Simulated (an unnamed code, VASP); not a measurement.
## Zn3H98S3O61 in two plane-wave programs

Wanted: the spread between two codes on one cell, functional and k mesh. The cell is taken from a series of runs on this material, whose earlier steps may have relaxed, scaled, displaced or heated it; both programs get it as it stands.

Calculated with the unnamed code; plane waves, with VASP 6.6.1 beside it; LDA.

### 1. Set-up

The cell holds 165 atoms: 61 O, 3 S, 98 H and 3 Zn. Cell: a = 11.346 Å, b = 11.346 Å, c = 11.346 Å, α = 90.0°, β = 90.0°, γ = 90.0°.

### 2. VASP: single point, LDA

With cell and atoms fixed, the geometry can't cause a difference; cores, projectors, grids and the points listed under the comparison can.

Lines of VASP's logs that name or quote its potential files are left out.

Contents of INCAR:

```
SYSTEM = Zn3H98S3O61
PREC = Accurate
ENCUT = 600
EDIFF = 1E-06
NELM = 120
ISMEAR = 0
SIGMA = 0.05
LREAL = Auto
ALGO = Normal
GGA = PW92
NBANDS = 374
LORBIT = 11
LWAVE = .FALSE.
LCHARG = .FALSE.
ISIF = 2
LASPH = .TRUE.
GGA_COMPAT = .FALSE.
EFERMI = MIDGAP
```

Contents of POSCAR:

```
Zn3H98S3O61
1.0
   11.3464500000      0.0000000000      0.0000000000
    0.0000000000     11.3464500000      0.0000000000
    0.0000000000      0.0000000000     11.3464500000
O S H Zn
61 3 98 3
Direct
    0.3812500000      0.6262600000      0.7716100000
    0.5789700000      0.5813800000      0.7164300000
    0.4790400000      0.7364000000      0.6286100000
    0.4195200000      0.5382400000      0.5883700000
    0.9102500000      0.3945700000      0.1445100000
    0.8898300000      0.1901800000      0.0991100000
    0.7541100000      0.2784900000      0.2204100000
    0.9433900000      0.2532600000      0.2909600000
    0.2770300000      0.8380100000      0.3085200000
    0.2958500000      0.7440200000      0.1281800000
    0.2439600000      0.6396500000      0.3080300000
    0.4387500000      0.7088700000      0.2703100000
    0.7001200000      0.3309300000      0.4484700000
    0.4340200000      0.4337800000      0.1821900000
    0.9417100000      0.2961600000      0.6631500000
    0.6825300000      0.6900000000      0.8993600000
    0.3395600000      0.4828200000      0.9383700000
    0.7321400000      0.0333000000      0.8831100000
    0.5312400000      0.2139300000      0.2202300000
    0.9455500000      0.1378000000      0.8858200000
    0.2231800000      0.4055700000      0.3412100000
    0.0301900000      0.8188500000      0.7090700000
    0.8465800000      0.7679500000      0.0955100000
    0.9873000000      0.9905100000      0.1491300000
    0.8321400000      0.1239600000      0.4263100000
    0.9851200000      0.4697200000      0.9442000000
    0.5708000000      0.2616000000      0.7673500000
    0.1636400000      0.6118900000      0.7347200000
    0.7770000000      0.6768400000      0.3850600000
    0.7281600000      0.7566800000      0.6762100000
[... 129 atom lines left out ...]
    0.9460000000      0.6827500000      0.7525100000
    0.5123900000      0.2435900000      0.4642400000
    0.5251400000      0.1302100000      0.5519600000
    0.1312200000      0.5565800000      0.3649400000
    0.5417400000      0.0487700000      0.1906100000
    0.7242900000      0.5985500000      0.7567400000
```

Contents of KPOINTS:

```
Automatic mesh
0
Gamma
1 1 1
0 0 0
```

PAW data sets: O, S, H and Zn (LDA family, release 64).

On the command line:

```bash
export OMP_NUM_THREADS=3
mpirun -np 1 vasp_gam
```

Numbers of over 12 decimals in the logs are rounded to 6 here.

Log:

```text
[banner, memory and clock lines left out]
running    1 mpi-ranks, on    1 nodes
[...]
Offloading initialized ...    1 GPUs detected
[...]
|                                                                             |
|               ----> ADVICE to this user running VASP <----                  |
|                                                                             |
|     You enforced a specific xc type in the INCAR file but a different       |
|     [... a line on the potential file left out ...]
|     I HOPE YOU KNOW WHAT YOU ARE DOING!                                     |
|                                                                             |

 LDA part: xc-table for (Slater(with rela. corr.)+PW92), standard interpolation
 POSCAR, INCAR and KPOINTS ok, starting setup
[...]
entering main loop
       N       E                     dE             d eps       ncg     rms          rms(c)
DAV:   1     0.568335351323E+04    0.56834E+04   -0.30239E+05   748   0.156E+03
DAV:   2    -0.243990048839E+03   -0.59273E+04   -0.55421E+04   900   0.391E+02
DAV:   3    -0.944746732749E+03   -0.70076E+03   -0.69086E+03   874   0.155E+02
DAV:   4    -0.969167921721E+03   -0.24421E+02   -0.24282E+02   912   0.323E+01
[...]
DAV:  17    -0.876152840716E+03    0.12897E-05   -0.53672E-05  1000   0.204E-02    0.130E-02
DAV:  18    -0.876152837134E+03    0.35816E-05   -0.17891E-05  1080   0.257E-02    0.790E-03
DAV:  19    -0.876152836283E+03    0.85071E-06   -0.63827E-06  1016   0.115E-02
   1 F= -.87615284E+03 E0= -.87615284E+03  d E =0.000000E+00
```

OUTCAR, selected parts (step 2):

```text
  FREE ENERGIE OF THE ION-ELECTRON SYSTEM (eV)
  ---------------------------------------------------
  free  energy   TOTEN  =      -876.1528362834 eV

  energy  without entropy=     -876.1528362834  energy(sigma->0) =     -876.15283628
```

The run ends at a pressure of 1.36 GPa, with forces up to 5.6 eV/Å.

### 3. The unnamed code: single point, LDA

The unnamed code runs on its default PAW (the set named soft_2) files.

The same cell, functional (in two slightly different forms), mesh and smearing now go to the unnamed code, which takes its cutoff from its data sets.

Contents of input.yaml:

```yaml
crystal:
  lattice:
    - [11.34645, 0.0, 0.0]
    - [0.0, 11.34645, 0.0]
    - [0.0, 0.0, 11.34645]
  atoms:
    - { symbol: O, position: [0.38125, 0.62626, 0.77161] }
    - { symbol: S, position: [0.462, 0.61801, 0.67756] }
    - { symbol: O, position: [0.57897, 0.58138, 0.71643] }
    - { symbol: O, position: [0.47904, 0.7364, 0.62861] }
    - { symbol: O, position: [0.41952, 0.53824, 0.58837] }
    - { symbol: O, position: [0.91025, 0.39457, 0.14451] }
    - { symbol: S, position: [0.87589, 0.28088, 0.18837] }
    - { symbol: O, position: [0.88983, 0.19018, 0.09911] }
    - { symbol: O, position: [0.75411, 0.27849, 0.22041] }
    - { symbol: O, position: [0.94339, 0.25326, 0.29096] }
    - { symbol: O, position: [0.27703, 0.83801, 0.30852] }
    - { symbol: S, position: [0.31415, 0.73125, 0.25172] }
    - { symbol: O, position: [0.29585, 0.74402, 0.12818] }
    - { symbol: O, position: [0.24396, 0.63965, 0.30803] }
    - { symbol: O, position: [0.43875, 0.70887, 0.27031] }
    - { symbol: O, position: [0.70012, 0.33093, 0.44847] }
    - { symbol: H, position: [0.63935, 0.39106, 0.42706] }
    - { symbol: H, position: [0.73224, 0.29421, 0.37507] }
    - { symbol: O, position: [0.43402, 0.43378, 0.18219] }
    - { symbol: H, position: [0.42493, 0.40432, 0.09963] }
    - { symbol: H, position: [0.41803, 0.52042, 0.1844] }
    - { symbol: O, position: [0.94171, 0.29616, 0.66315] }
    - { symbol: H, position: [0.896, 0.25658, 0.72728] }
    - { symbol: H, position: [0.0006, 0.23966, 0.62989] }
    - { symbol: O, position: [0.68253, 0.69, 0.89936] }
    - { symbol: H, position: [0.72094, 0.73124, 0.96712] }
    - { symbol: H, position: [0.59504, 0.69148, 0.90984] }
    - { symbol: O, position: [0.33956, 0.48282, 0.93837] }
    - { symbol: H, position: [0.26883, 0.4389, 0.90949] }
    - { symbol: H, position: [0.36883, 0.53642, 0.87482] }
[... 129 atom lines left out ...]
    - { symbol: O, position: [0.46918, 0.18987, 0.51915] }
    - { symbol: H, position: [0.51239, 0.24359, 0.46424] }
    - { symbol: H, position: [0.52514, 0.13021, 0.55196] }
    - { symbol: Zn, position: [0.13122, 0.55658, 0.36494] }
    - { symbol: Zn, position: [0.54174, 0.04877, 0.19061] }
    - { symbol: Zn, position: [0.72429, 0.59855, 0.75674] }
kpoints:
  mp_grid: { grid: [1, 1, 1] }
hamiltonian:
  xc: lda
scf:
  occupations: { method: gaussian, width: 0.05 }
output:
  forces: true
  stress: true
  populations: true
  dos:
    method: { smearing: { sigma: 0.1 } }
    de: 0.1
    projected: { site_lists: { H: [H], O: [O], S: [S], Zn: [Zn] } }
  eigenvalues: true
  write_density: true
  write_potential: true
  volumetric_format: npy
```

On the command line:

```bash
dft run input.yaml --threads 8 --pin off --max-ram 15872MiB --backend cpu --events-out ev --progress --plain --runs-dir out
```

Log:

```text
Engine: dft, aarch64-unknown-linux-gnu
Pseudopotentials: kind: paw
Pseudopotential: O, paw, valence charge 6, recommended cutoff 420 eV (normal), O.paw
Pseudopotential: S, paw, valence charge 6, recommended cutoff 420 eV (normal), S.paw
Pseudopotential: H, paw, valence charge 1, recommended cutoff 420 eV (normal), H.paw
Pseudopotential: Zn, paw, valence charge 12, recommended cutoff 420 eV (normal), Zn.paw
Functional definition: SPW92
  exchange = slater_x
  correlation = pw_c
Crystal: 165 atoms, lattice volume = 1460.764 Å³
Basis set: ecut = 420 eV, 28425 PW (Γ)
Bands: 424, of which v1, the nominal top of the filled ones, is band 259 counted from 1 (258 counted from 0)
Symmetry: 1 space group operations
Space group: P1 (ITA 1), of the structure as read, at distance tolerance 1.1e-4 Å
k-points: 1
Non-local potential: O, projectors of the file, l = 0: 2, l = 1: 2, l = 2: 1
Non-local potential: S, projectors of the file, l = 0: 2, l = 1: 2, l = 2: 2
Non-local potential: H, projectors of the file, l = 0: 2, l = 1: 1
Non-local potential: Zn, projectors of the file, l = 0: 2, l = 1: 2, l = 2: 3, l = 3: 1
PAW form: soft (Blöchl's): semilocal exchange-correlation on the pseudo side does not see the compensation charge
PAW frozen core: O, regenerated for the run's functional, and the local potential with it (the file was generated under x = pbe(κ = 0.804, μ = 0.219515), c = pbe(β = 0.066725))
PAW frozen core: S, regenerated for the run's functional, and the local potential with it (the file was generated under x = pbe(κ = 0.804, μ = 0.219515), c = pbe(β = 0.066725))
PAW frozen core: Zn, regenerated for the run's functional, and the local potential with it (the file was generated under x = pbe(κ = 0.804, μ = 0.219515), c = pbe(β = 0.066725))
PAW one-centre angular grid: O, 110 points (default); XC on 64 Gauss nodes
PAW one-centre angular grid: S, 110 points (default); XC on 64 Gauss nodes
PAW one-centre angular grid: H, 110 points (default); XC on 64 Gauss nodes
PAW one-centre angular grid: Zn, 590 points (default); XC on 64 Gauss nodes
Initial density: superposition of atomic densities (neutral atoms: chi_scale 0, normalization atom), corrected by the library's trained network
Initial wavefunctions: pseudopotential atomic-orbital guess
Functional: x = slater, c = lda
SCF iter   1: F=—  HF=-47760.815028 eV  |F-HF|=—  |Δ(HF+E_count)|=         —  Δρ=9.24e-3  dr2=9.57e-1  ethr=1.77e-3  ⟨swp⟩=7.0  Hψ=1988  notcnv=0  defer=73
preconditioner: auto → Resta (q_TF=auto, 2.295 Å⁻¹)  ε∞=2.6  [insulator: Δε(μ)=3.679 eV  Ē_g=17.571 eV  σ=0.050 eV  W_gap=1.00  n_scr=304 (ndim 8)  ℏωp=22.1 eV  f_vac=0.220  D(μ)=0.00/eV (n_scr^D=0)  ε∞_Penn≈2.6]
SCF iter   2: F=—  HF=-47760.500156 eV  |F-HF|=—  |Δ(HF+E_count)|=   3.15e-1  Δρ=4.13e-3  dr2=1.57e-1  ethr=1.85e-4  ⟨swp⟩=2.0  Hψ=690  notcnv=0  defer=158
SCF iter   3: F=—  HF=-47760.449252 eV  |F-HF|=—  |Δ(HF+E_count)|=   5.09e-2  Δρ=1.51e-3  dr2=3.29e-2  ethr=3.04e-5  ⟨swp⟩=2.0  Hψ=464  notcnv=0  defer=158
SCF iter   4: F=—  HF=-47760.439494 eV  |F-HF|=—  |Δ(HF+E_count)|=   9.76e-3  Δρ=4.14e-4  dr2=2.18e-3  ethr=6.35e-6  ⟨swp⟩=2.0  Hψ=516  notcnv=0  defer=158
SCF iter   5: F=—  HF=-47760.439087 eV  |F-HF|=—  |Δ(HF+E_count)|=   4.07e-4  Δρ=2.12e-4  dr2=5.94e-4  ethr=4.21e-7  ⟨swp⟩=3.0  Hψ=542  notcnv=0  defer=158
SCF iter   6: F=—  HF=-47760.439091 eV  |F-HF|=—  |Δ(HF+E_count)|=   4.28e-6  Δρ=9.50e-5  dr2=1.17e-4  ethr=1.15e-7  ⟨swp⟩=2.0  Hψ=627  notcnv=0  defer=158
SCF iter   7: F=—  HF=-47760.439098 eV  |F-HF|=—  |Δ(HF+E_count)|=   6.26e-6  Δρ=2.64e-5  dr2=1.08e-5  ethr=2.25e-8  ⟨swp⟩=2.0  Hψ=525  notcnv=0  defer=158
SCF iter   8: F=—  HF=-47760.436936 eV  |F-HF|=—  |Δ(HF+E_count)|=   2.16e-3  Δρ=1.20e-5  dr2=1.92e-6  ethr=2.08e-9  ⟨swp⟩=2.0  Hψ=525  notcnv=0  defer=158
SCF iter   9: F=—  HF=-47760.436937 eV  |F-HF|=—  |Δ(HF+E_count)|=   1.02e-6  Δρ=4.54e-6  dr2=2.57e-7  ethr=3.71e-10  ⟨swp⟩=3.0  Hψ=520  notcnv=0  defer=158
SCF iter  10: F=-47760.436937 eV  HF=-47760.436937 eV  |F-HF|=1.83e-8  |Δ(HF+E_count)|=   2.39e-8  Δρ=1.80e-6  dr2=4.80e-8  ethr=1.93e-11  ⟨swp⟩=20.0  Hψ=3663  notcnv=0
SCF 1 converged in 10 iterations: F = -47760.436937 eV  dr2 = 4.80e-8
  greatest PAW one-centre occupation: 0.995 electrons in one spin orbital (limit 2), on the Zn atom at site 162 (counted from 0), in its partial waves of l = 2
SCF converged after 10 iterations
Free energy (F): -47760.436937 eV
Harris-Foulkes:  -47760.436937 eV  (|F-HF|=1.83e-8)
Internal energy: -47760.436937 eV  (E = F + TS)
E sigma→0 (E₀):  -47760.436937 eV
Fermi energy:    1.449126 eV
--- Per-component energies (eV) ---
  E_band       = -4252.860985
  E_kinetic    = 12743.627571
  E_local      = -48665.663245  (includes V_loc(G=0)·N_el)
  E_nonlocal   = 5190.644191
  E_hartree    = 18626.576782
  E_xc         = -5922.048813
[...]
atom 156  H      0.14560424     0.26181648     0.15564057
  atom 157  O      1.64177999    -0.02402576     0.35509214
  atom 158  H     -0.60312453     0.54453980     0.16185311
  atom 159  H     -0.15989189     0.07446685     0.07875050
  atom 160  O     -0.20124314     0.26670349    -0.08237160
  atom 161  H     -0.04503442    -0.84833964     0.56343079
  atom 162  H      0.43989679     0.23371208    -0.19845041
  atom 163  Zn    -2.15693644    -3.07182241     1.69378598
  atom 164  Zn     0.11658153    -0.46965085    -0.15103437
  atom 165  Zn     4.00183681     0.54473305     1.02700213
  max |Σ_I F_I| component: 6.42e-5 eV/Å
--- Stress (GPa, compression-positive) ---
        1.539227       0.340400       0.262555
        0.340400       1.209362      -0.109966
        0.262555      -0.109966       2.149768
  P = ⅓ Tr σ = 1.6328 GPa (16.328 kbar)
--- Band table (eV) ---
  k-point 0: bands = [... 255 lower, -0.6832, -0.5142, -0.4937, -0.3160, 3.2143, 4.4809, 4.6501, 4.7849, ... 161 higher]
--- Löwdin populations: 165 sites ---
  site symbol       q [e]
     0      O      6.7055
     1      S      3.4346
     2      O      6.8475
     3      O      6.7106
     4      O      6.6988
     5      O      6.7319
     6      S      3.4276
     7      O      6.7475
     8      O      6.7726
     9      O      6.7207
    10      O      6.7369
    11      S      3.4444
    12      O      6.7311
    13      O      6.8537
    14      O      6.7386
    15      O      6.7306
    16      H      0.6235
    17      H      0.6373
    18      O      6.6749
    19      H      0.6031
    20      H      0.6128
    21      O      6.7329
    22      H      0.5957
    23      H      0.6139
[...]
157      H      0.6178
   158      H      0.6102
   159      O      6.6914
   160      H      0.5980
   161      H      0.6126
   162     Zn     10.4387
   163     Zn     10.4676
   164     Zn     10.4442
  spilling = 0.011723 (of n_electrons = 518.000000)
```

Run time: 14 s. Hardware: 8 threads of Arm Neoverse V2, shared host; peak memory 1.9 GiB.

### 4. Side by side

Known differences besides the potentials themselves: the two LDA forms differ slightly; the cutoff is 420 eV in the unnamed code and 600 eV in VASP (PREC = Accurate, projectors in real space); VASP's log shows a relativistic correction to its local exchange, the unnamed code's none. Total energies have different zeros and are not compared.

The two programs side by side:

| quantity | unnamed code | VASP | difference |
| --- | --- | --- | --- |
| pressure (GPa) | 1.63 | 1.36 | +0.28 |
| gap on the k mesh (eV) | 3.530 | 3.449 | +0.081 |

Forces on 7 of the 165 atoms, those with the largest forces and the largest differences (eV/Å; atoms numbered as in POSCAR):

| atom | unnamed code x, y, z | VASP x, y, z |
| --- | --- | --- |
| O1 | -2.405, 0.376, 2.786 | -1.993, 0.326, 2.292 |
| O2 | -4.736, -0.949, -0.485 | -5.262, -0.826, -0.651 |
| O11 | 4.114, 1.815, -2.350 | 4.458, 2.213, -2.597 |
| S62 | 4.518, -0.409, -1.695 | 4.388, -0.462, -1.514 |
| S64 | -1.526, -2.142, 2.329 | -1.595, -2.077, 2.269 |
| Zn163 | -2.157, -3.072, 1.694 | -2.224, -3.177, 1.748 |
| Zn165 | 4.002, 0.545, 1.027 | 4.137, 0.551, 1.073 |

The forces differ by 100 meV/Å r.m.s., which is 12.9 % of the r.m.s. force of 0.776 eV/Å (both taken over all components). A gap on the mesh is an upper bound, since the band edges may lie between its points.

### 5. Results

```
r.m.s. force difference (single point, LDA)         : 13 % of the r.m.s. force
difference in gap on the k mesh (single point, LDA) : 0.081 eV
```

The r.m.s. force difference is 13 % of the r.m.s. force (single point, LDA), beyond the 3 % picked in this series as the mark of a large difference. By the marks of this series, far apart in the single point, LDA pair: the r.m.s. force difference, 13 % of the r.m.s. force and the difference in gap on the k mesh, 0.081 eV. What causes the difference of the single point, LDA pair stays open here. How closely two codes agree says nothing of how well the functional describes the real material.

[Lines on the potential files, build, host, timing and source positions are cut from VASP's logs without a mark.]

[Logs are printed without paths, hosts, clocks, repeated set-up lines and the standing remarks that a program may print on its own settings, such as how far it seeks lower states.]

[Hosts, paths, dates, database ids (printed as entryN), source tags and the programs' standing remarks are cut or masked in the printed files.]

[VASP runs that did not converge can be left out without a line of their own.]
